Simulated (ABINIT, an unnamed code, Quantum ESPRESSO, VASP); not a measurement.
## TlCl (Fm-3m, 2 atoms in the cell) computed with different codes at matched settings

Self-consistent single point.

```xyz
2
Lattice="0.0000 3.2195 3.2195 3.2195 0.0000 3.2195 3.2195 3.2195 0.0000" Properties=species:S:1:pos:R:3 pbc="T T T"
Tl     0.0000     0.0000     0.0000
Cl     3.2195     3.2195     3.2195
```

Shared settings, as the unnamed code writes them: kpoints.mp_grid.grid = 5 5 5; scf.occupations.method = fermi_dirac; scf.occupations.width = 0.0007 Ry. Potentials and cutoffs stand in the table.

| code | model | pressure (GPa) | gap on the mesh (eV) | cutoff |
|---|---|---|---|---|
| unnamed code | PBEsol, default PAW files made with PBE | -1.05 | 2.854 | 30.9 Ry |
| Quantum ESPRESSO | PBEsol, SSSP 1.1.2 efficiency (PBE) pseudopotentials | -1.74 | 2.856 | 40 Ry |
| VASP | PBEsol, VASP's PBE PAW potentials (set 64) | – | 2.860 | 300 eV |
| ABINIT | PBEsol, PAW (JTH v2.0 PBE PAW, files made for PBE) | -1.28 | 2.860 | 26 Ha |

A dash marks a value that a program does not give, or that is left out as unsure.

Gaps are read on the mesh.

On the unnamed code's run: spin-orbit coupling is off.

The spread over the programs that give each value: pressure within 0.69 GPa; gap on the mesh within 0.006 eV.

The unnamed code's pressure is given at a fixed set of plane waves, as the other plane-wave codes print theirs.

VASP's run is marked for a possible Pulay error in its stress at this cutoff; no cutoff test was made.

The starting cell comes from a database of computed structures (which also holds hypothetical and non-ambient phases and stackings), without a prior relaxation at this level.

Left out of this page: GPAW, CP2K, Elk, FLEUR and SIESTA (not drawn, or without a comparable value).

Keys are those of the unnamed code.
